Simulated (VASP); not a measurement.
Method: PBE GGA with D3 dispersion (Becke-Johnson damping), VASP's PBE PAW potentials (set 64) (plane waves; VASP 6.6.1).

The input files of a VASP run:

### INCAR
```
SYSTEM=SrTe
PREC=Accurate; ENCUT=400; LREAL=F
LASPH=T; ICHARG=11
EDIFF=1E-7; NELM=100; ALGO=Normal
LMAXMIX=4
ISMEAR=0; SIGMA=0.05
GGA=PE; IVDW=12
LWAVE=F; LCHARG=F; LORBIT=11
```

File POSCAR:
```
SrTe
1
    0.0000000000     3.3112377860     3.3112377860
    3.3112377860     0.0000000000     3.3112377860
    3.3112377860     3.3112377860     0.0000000000
Sr Te
1 1
Direct
  0.0000000000   0.0000000000   0.0000000000
  0.5000000000   0.5000000000   0.5000000000
```

**KPOINTS**
```
k-points along high-symmetry lines
15
Line-mode
Reciprocal
  0.000000   0.000000   0.000000 ! GAMMA
  0.500000   0.000000   0.500000 ! X

  0.500000   0.000000   0.500000 ! X
  0.625000   0.250000   0.625000 ! U

  0.375000   0.375000   0.750000 ! K
  0.000000   0.000000   0.000000 ! GAMMA

  0.000000   0.000000   0.000000 ! GAMMA
  0.500000   0.500000   0.500000 ! L

  0.500000   0.500000   0.500000 ! L
  0.500000   0.250000   0.750000 ! W

  0.500000   0.250000   0.750000 ! W
  0.500000   0.000000   0.500000 ! X
```

POTCAR, in this order: Sr_sv Te (PBE.64 set). Program: vasp_std. Read from the step before: CHGCAR.

Output of the run:

File OSZICAR:
```
       N       E                     dE             d eps       ncg     rms          rms(c)
DAV:   1     0.616509493290E+02    0.61651E+02   -0.61736E+03  2160   0.947E+02
DAV:   2    -0.314569310087E+01   -0.64797E+02   -0.60627E+02  2592   0.185E+02
DAV:   3    -0.694915830303E+01   -0.38035E+01   -0.37391E+01  3224   0.396E+01
DAV:   4    -0.707845769450E+01   -0.12930E+00   -0.12910E+00  3108   0.717E+00
DAV:   5    -0.708060329956E+01   -0.21456E-02   -0.21455E-02  2972   0.897E-01
DAV:   6    -0.708064784703E+01   -0.44547E-04   -0.44547E-04  2956   0.109E-01
DAV:   7    -0.708064834065E+01   -0.49361E-06   -0.49361E-06  3136   0.133E-02
DAV:   8    -0.708064834845E+01   -0.78066E-08   -0.78130E-08  2216   0.159E-03
   1 F= -.77697956E+01 E0= -.77697956E+01  d E =-.707482E-21
```

File OUTCAR:
```
 val. band max:        2.9780935295   @ k =   0.0000   0.0000   0.0000

 cond. band min:       4.6265716394   @ k =   0.5000   0.0000   0.5000



 k-point     1 :       0.0000    0.0000    0.0000
  band No.  band energies     occupation
      1     -31.6594      2.00000
      2     -13.6554      2.00000
      3     -13.6554      2.00000
      4     -13.6554      2.00000
      5      -7.0563      2.00000
      6       2.9781      2.00000
      7       2.9781      2.00000
      8       2.9781      2.00000
      9       5.9063      0.00000
     10       6.2312      0.00000
     11       6.2312      0.00000
     12       6.2312      0.00000

 k-point     2 :       0.0357    0.0000    0.0357
  band No.  band energies     occupation
      1     -31.6593      2.00000
      2     -13.6570      2.00000
      3     -13.6558      2.00000
      4     -13.6558      2.00000
      5      -7.0462      2.00000
      6       2.8668      2.00000
      7       2.9583      2.00000
      8       2.9583      2.00000
      9       5.9916      0.00000
     10       6.1972      0.00000
     11       6.2813      0.00000
     12       6.2813      0.00000

 k-point     3 :       0.0714    0.0000    0.0714
  band No.  band energies     occupation
      1     -31.6591      2.00000
      2     -13.6619      2.00000
      3     -13.6572      2.00000
      4     -13.6572      2.00000
      5      -7.0169      2.00000
      6       2.5883      2.00000
      7       2.9033      2.00000
      8       2.9033      2.00000
      9       6.1014      0.00000
     10       6.1681      0.00000
     11       6.4267      0.00000
     12       6.4267      0.00000

 k-point     4 :       0.1071    0.0000    0.1071
  band No.  band energies     occupation
      1     -31.6587      2.00000
      2     -13.6696      2.00000
      3     -13.6594      2.00000
      4     -13.6594      2.00000
      5      -6.9711      2.00000
      6       2.2385      2.00000
      7       2.8234      2.00000
...
```

The density is held fixed in this step, so its total energy and stress have no physical meaning. Unless said otherwise, spin-orbit coupling is left out, though it shifts the bands of the heavy elements here.

The structure comes from a measured SrTe entry (Fm-3m) of the Crystallography Open Database, whose conditions weren't checked. It was relaxed first, which changed the volume by +7 %.
